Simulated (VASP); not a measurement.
All values below come from r2SCAN meta-GGA, VASP's PBE PAW potentials (set 64) (plane waves; VASP).

Input for VASP

**POSCAR**
```
Fe3Ge
1
    3.5824524441     0.0000000000     0.0000000000
    0.0000000000     3.5824524441     0.0000000000
    0.0000000000    -0.0000000000     3.5824524441
Fe Ge
3 1
Direct
  0.0000000000   0.5000000000   0.5000000000
  0.5000000000   0.0000000000   0.5000000000
  0.5000000000   0.5000000000   0.0000000000
  0.0000000000   0.0000000000   0.0000000000
```

### KPOINTS
```
Automatic mesh
0
Gamma
8 8 8
0 0 0
```

### INCAR
```
SYSTEM = Fe3Ge
PREC = Accurate
ENCUT = 400
EDIFF = 1E-6
NELM = 100
ALGO = Normal
LREAL = .FALSE.
LASPH = .TRUE.
ISMEAR = 1
SIGMA = 0.1
METAGGA = R2SCAN
LMIXTAU = .TRUE.
LMAXMIX = 4
ISPIN = 2
LORBIT = 10
LWAVE = .FALSE.
LCHARG = .FALSE.
IBRION = 2
ISIF = 3
NSW = 60
EDIFFG = -0.02
```

POTCAR, in this order: Fe Ge_d (PBE.64 set). Program: vasp_std. The INCAR's line for the spin-polarised start is left out here.

The run wrote:

OUTCAR:
```
 ion  position               nearest neighbor table
   1  0.000  0.500  0.500-   2 2.53   3 2.53   4 2.53   3 2.53   4 2.53   2 2.53   4 2.53   4 2.53
                             2 2.53   3 2.53   3 2.53   2 2.53
   2  0.500  0.000  0.500-   1 2.53   3 2.53   4 2.53   3 2.53   4 2.53   1 2.53   3 2.53   3 2.53
                             1 2.53   4 2.53   4 2.53   1 2.53
   3  0.500  0.500  0.000-   1 2.53   2 2.53   4 2.53   1 2.53   2 2.53   2 2.53   4 2.53   2 2.53
                             1 2.53   4 2.53   1 2.53   4 2.53
   4  0.000  0.000  0.000-   1 2.53   2 2.53   3 2.53   1 2.53   2 2.53   1 2.53   3 2.53   1 2.53
                             2 2.53   3 2.53   2 2.53   3 2.53
  LATTYP: Found a simple cubic cell.
 ALAT       =     3.5824524441
 Subroutine PRICEL returns:
 Original cell was already a primitive cell.
 Subroutine GETGRP returns: Found 48 space group operations
The static configuration has the point symmetry O_h .
The dynamic configuration has the point symmetry O_h .
The overall configuration has the point symmetry O_h .
 Subroutine INISYM returns: Found 48 space group operations
 Subroutine IBZKPT returns following result:
 Found     35 irreducible k-points:

 Following reciprocal coordinates:
            Coordinates               Weight
  0.000000  0.000000  0.000000      1.000000
  0.125000  0.000000  0.000000      6.000000
  0.250000  0.000000  0.000000      6.000000
  0.375000  0.000000  0.000000      6.000000
  0.500000  0.000000  0.000000      3.000000
  0.125000  0.125000  0.000000     12.000000
  0.250000  0.125000  0.000000     24.000000
  0.375000  0.125000  0.000000     24.000000
  0.500000  0.125000  0.000000     12.000000
  0.250000  0.250000  0.000000     12.000000
  0.375000  0.250000  0.000000     24.000000
  0.500000  0.250000  0.000000     12.000000
  0.375000  0.375000  0.000000     12.000000
  0.500000  0.375000  0.000000     12.000000
  0.500000  0.500000  0.000000      3.000000
  0.125000  0.125000  0.125000      8.000000
  0.250000  0.125000  0.125000     24.000000
...
```

OSZICAR:
```
       N       E                     dE             d eps       ncg     rms          rms(c)
DAV:   1     0.260693741489E+03    0.26069E+03   -0.14624E+04  3964   0.274E+03
DAV:   2    -0.227432667527E+02   -0.28344E+03   -0.27019E+03  3780   0.529E+02
DAV:   3    -0.616057865033E+02   -0.38863E+02   -0.36635E+02  3830   0.167E+02
DAV:   4    -0.630400221736E+02   -0.14342E+01   -0.14212E+01  4269   0.384E+01
DAV:   5    -0.630666455900E+02   -0.26623E-01   -0.26578E-01  4176   0.492E+00    0.224E+01
DAV:   6    -0.584728129618E+02    0.45938E+01   -0.47825E+01  4581   0.910E+01    0.156E+01
DAV:   7    -0.570862222659E+02    0.13866E+01   -0.67188E+00  4287   0.379E+01    0.841E+00
DAV:   8    -0.571776710390E+02   -0.91449E-01   -0.47229E-01  4339   0.527E+00    0.396E+00
DAV:   9    -0.571555580450E+02    0.22113E-01   -0.10737E-01  4358   0.353E+00    0.120E+00
DAV:  10    -0.571596298144E+02   -0.40718E-02   -0.27200E-02  5390   0.192E+00    0.307E-01
DAV:  11    -0.571605859991E+02   -0.95618E-03   -0.22132E-03  4061   0.509E-01    0.205E-01
DAV:  12    -0.571606608754E+02   -0.74876E-04   -0.32334E-04  4473   0.231E-01    0.984E-02
DAV:  13    -0.571606722308E+02   -0.11355E-04   -0.72660E-05  4918   0.967E-02    0.429E-02
DAV:  14    -0.571606992193E+02   -0.26989E-04   -0.46076E-05  4846   0.681E-02    0.126E-02
DAV:  15    -0.571607023363E+02   -0.31170E-05   -0.65200E-06  3985   0.274E-02    0.428E-03
DAV:  16    -0.571607020086E+02    0.32772E-06   -0.84336E-07  2004   0.137E-02
   1 F= -.57160702E+02 E0= -.57160899E+02  d E =-.571607E+02  mag=     7.2986
       N       E                     dE             d eps       ncg     rms          rms(c)
DAV:   1    -0.612574769294E+02   -0.40968E+01   -0.78735E+01  3948   0.150E+02    0.165E+01
DAV:   2    -0.581376256348E+02    0.31199E+01   -0.18393E+01  4201   0.627E+01    0.143E+01
DAV:   3    -0.574749859448E+02    0.66264E+00   -0.17118E+00  4480   0.210E+01    0.545E+00
DAV:   4    -0.573086003157E+02    0.16639E+00   -0.35297E-01  5390   0.665E+00    0.199E+00
DAV:   5    -0.572212285858E+02    0.87372E-01   -0.90731E-02  4855   0.325E+00    0.664E-01
DAV:   6    -0.572157445337E+02    0.54841E-02   -0.14770E-02  4266   0.186E+00    0.283E-01
DAV:   7    -0.572160785707E+02   -0.33404E-03   -0.15455E-03  4014   0.494E-01    0.152E-01
DAV:   8    -0.572161571282E+02   -0.78557E-04   -0.21714E-04  4700   0.164E-01    0.779E-02
DAV:   9    -0.572161857720E+02   -0.28644E-04   -0.28662E-05  5342   0.572E-02    0.264E-02
DAV:  10    -0.572161890534E+02   -0.32814E-05   -0.52215E-06  3946   0.312E-02    0.729E-03
DAV:  11    -0.572161904706E+02   -0.14172E-05   -0.57732E-07  1977   0.107E-02    0.221E-03
DAV:  12    -0.572161902706E+02    0.19994E-06   -0.22111E-07  1935   0.614E-03
   2 F= -.57216190E+02 E0= -.57216346E+02  d E =-.554883E-01  mag=     8.0788
       N       E                     dE             d eps       ncg     rms          rms(c)
DAV:   1    -0.579078882084E+02   -0.69170E+00   -0.11686E+01  4016   0.510E+01    0.663E+00
DAV:   2    -0.573578259993E+02    0.55006E+00   -0.23440E+00  4272   0.238E+01    0.522E+00
DAV:   3    -0.572955662948E+02    0.62260E-01   -0.18384E-01  4553   0.709E+00    0.214E+00
DAV:   4    -0.572670054859E+02    0.28561E-01   -0.36921E-02  5217   0.204E+00    0.763E-01
DAV:   5    -0.572552243810E+02    0.11781E-01   -0.11936E-02  4919   0.123E+00    0.264E-01
DAV:   6    -0.572541476783E+02    0.10767E-02   -0.22089E-03  3950   0.689E-01    0.115E-01
DAV:   7    -0.572541988365E+02   -0.51158E-04   -0.10541E-04  4207   0.125E-01    0.683E-02
DAV:   8    -0.572541928849E+02    0.59517E-05   -0.19061E-05  4531   0.458E-02    0.331E-02
DAV:   9    -0.572541831874E+02    0.96974E-05   -0.81639E-06  5291   0.344E-02    0.944E-03
DAV:  10    -0.572541835949E+02   -0.40741E-06   -0.10185E-06  2126   0.141E-02
   3 F= -.57254184E+02 E0= -.57253306E+02  d E =-.934816E-01  mag=     7.8172
```

**OUTCAR**
```
------------------------ aborting loop because EDIFF is reached ----------------------------------------
  FORCE on cell =-STRESS in cart. coord.  units (eV):
  Direction    XX          YY          ZZ          XY          YZ          ZX
  --------------------------------------------------------------------------------------
  Total        0.0083502      0.0083502      0.0083502      0.0000000      0.0000000      0.0000000
  in kB        0.2727068      0.2727068      0.2727068      0.0000000      0.0000000      0.0000000
  external PRESSURE =       0.2727068 kB  Pullay stress =       0.0000000 kB
  volume of cell :       49.06
      direct lattice vectors                 reciprocal lattice vectors
     3.660756205  0.000000000  0.000000000     0.273167604 -0.000000000 -0.000000000
     0.000000000  3.660756205  0.000000000    -0.000000000  0.273167604 -0.000000000
     0.000000000  0.000000000  3.660756205    -0.000000000 -0.000000000  0.273167604
 POSITION                                       TOTAL-FORCE (eV/Angst)
 -----------------------------------------------------------------------------------
      0.00000      1.83038      1.83038        -0.000000      0.000000      0.000000
      1.83038      0.00000      1.83038         0.000000      0.000000      0.000000
      1.83038      1.83038      0.00000         0.000000     -0.000000      0.000000
      0.00000      0.00000      0.00000        -0.000000     -0.000000      0.000000
 -----------------------------------------------------------------------------------
    total drift:                                0.000000     -0.000000     -0.000000
  FREE ENERGIE OF THE ION-ELECTRON SYSTEM (eV)
  ---------------------------------------------------
  free  energy   TOTEN  =       -57.2541835949 eV

  energy  without entropy=      -57.2515523026  energy(sigma->0) =      -57.25330650

 total charge

# of ion       s       p       d       tot
------------------------------------------
    1        0.436   0.535   6.218   7.189
    2        0.436   0.535   6.218   7.189
    3        0.436   0.535   6.218   7.189
    4        1.070   1.352  10.094  12.516
--------------------------------------------------
tot          2.379   2.956  28.747  34.083

 magnetization (x)

# of ion       s       p       d       tot
------------------------------------------
    1        0.006  -0.027   2.723   2.703
    2        0.006  -0.027   2.723   2.703
    3        0.006  -0.027   2.723   2.703
    4        0.004  -0.161  -0.003  -0.160
--------------------------------------------------
tot          0.023  -0.241   8.165   7.948

 reached required accuracy - stopping structural energy minimisation
```
(Selected blocks of OUTCAR.)

File CONTCAR:
```
Fe3Ge
   1.00000000000000
     3.6607562051748230    0.0000000000000000    0.0000000000000000
     0.0000000000000000    3.6607562051748230    0.0000000000000000
     0.0000000000000000    0.0000000000000000    3.6607562051748230
  Fe              Ge
     3     1
Direct
     0.0000000000000000    0.5000000000000000    0.5000000000000000
     0.5000000000000000    0.0000000000000000    0.5000000000000000
     0.5000000000000000    0.5000000000000000    0.0000000000000000
     0.0000000000000000    0.0000000000000000    0.0000000000000000
```

Energy and stress use the plane-wave basis of the starting cell. The run has a spin-polarised start.

The structure comes from a computed database's Fe3Ge entry (Pm-3m); how it stands against other phases isn't given here. This run relaxes it. Symmetry was kept, so distortions that lower it aren't found.
